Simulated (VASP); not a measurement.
# VASP inputs for CaTlCl$_{3}$ (strained cubic perovskite)

INCAR

```
ENCUT = 520
LASPH = .TRUE.
NBANDS = 30
LELF = .TRUE.
NSW = 0
ISIF = 2
ISMEAR = 0
IBRION = -1
LREAL = .FALSE.
SIGMA = 0.01
PREC = Accurate
LCHARG = .TRUE.
METAGGA = R2SCAN
NELM = 120
ALGO = Normal
EDIFF = 1E-7
LWAVE = .FALSE.
```

KPOINTS

```
KPOINTS created by Atomic Simulation Environment
0
Gamma
6 6 6
0 0 0
```

KPOINTS_OPT

```
special points
6
Reciprocal
0.0000000000 0.0000000000 0.0000000000 1
0.0000000000 0.5000000000 0.0000000000 1
0.5000000000 0.5000000000 0.0000000000 1
0.5000000000 0.5000000000 0.5000000000 1
0.0000000000 0.5000000000 0.5000000000 1
0.0000000000 0.0000000000 0.5000000000 1
```

POSCAR

```
Tl Ca Cl
 1.0000000000000000
     5.1216903905000004    0.0000000000000000    0.0000000000000000
     0.0000000000000000    5.1216903905000004    0.0000000000000000
     0.0000000000000000    0.0000000000000000    5.1216903905000004
 Tl  Ca  Cl
   1   1   3
Cartesian
  0.0000000000000000  0.0000000000000000  0.0000000000000000
  2.5608451952499998  2.5608451952499998  2.5608451952499998
  2.5608451952499998  2.5608451952499998  0.0000000000000000
  2.5608451952499998  0.0000000000000000  2.5608451952499998
  0.0000000000000000  2.5608451952499998  2.5608451952499998
```

VASP ran with the recommended PBE PAW datasets (44 valence electrons in the cell).

Q: Predict the results.

A: gap between bands v and c 4.60 eV; least direct gap 4.78 eV; pressure 4.9 GPa.

Band v is the last that the valence electrons fill when counted band by band, and c is the next. Levels in eV from the top of v:

```json
{"point": "Γ", "v−1": "-0.33", "v": "-0.33", "c": "6.37", "c+1": "6.37"}
{"point": "X", "v−1": "-0.40", "v": "-0.18", "c": "4.60", "c+1": "6.14"}
{"point": "M", "v−1": "-0.82", "v": "0.00", "c": "5.48", "c+1": "5.72"}
{"point": "R", "v−1": "-0.01", "v": "-0.01", "c": "6.64", "c+1": "6.64"}
```

Timing: the r2SCAN single point behind this (5 atoms in its input) took 3.6 min on one MPI rank of Intel Xeon Platinum 8488C. Command: `mpirun -np 1 vasp_std`. The host was shared with other jobs.
